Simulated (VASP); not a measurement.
## Na2Te (space group Fm-3m): computed properties

These are r2SCAN meta-GGA, VASP's PBE PAW potentials (set 64) (plane waves; VASP) values and carry that method's errors.

| Quantity | Result |
|---|---|
| space group | Fm-3m (225) |
| cell | a = 7.2576 Å, b = 7.2576 Å, c = 7.2576 Å, α = 90.00°, β = 90.00°, γ = 90.00° |
| volume per atom | 31.86 Å³/atom |
| band gap (over mesh and band path) | 2.71 eV |
| smallest direct gap (over mesh and band path) | 2.71 eV |
| band-edge character | direct, Γ to Γ |
| density | 3.02 g/cm³ |

```
Na2Te
1.0
    0.00000     3.62879     3.62879
    3.62879     0.00000     3.62879
    3.62879     3.62879     0.00000
Na Te
2 1
Direct
  0.25000   0.25000   0.25000
  0.75000   0.75000   0.75000
  0.00000   0.00000   0.00000
```

Unless said otherwise, spin-orbit coupling is left out, though it shifts the bands of the heavy elements here.

The structure comes from a computed database's Na2Te entry (Fm-3m); how it stands against other phases isn't given here. It was relaxed first. Symmetry was kept, so distortions that lower it aren't found.
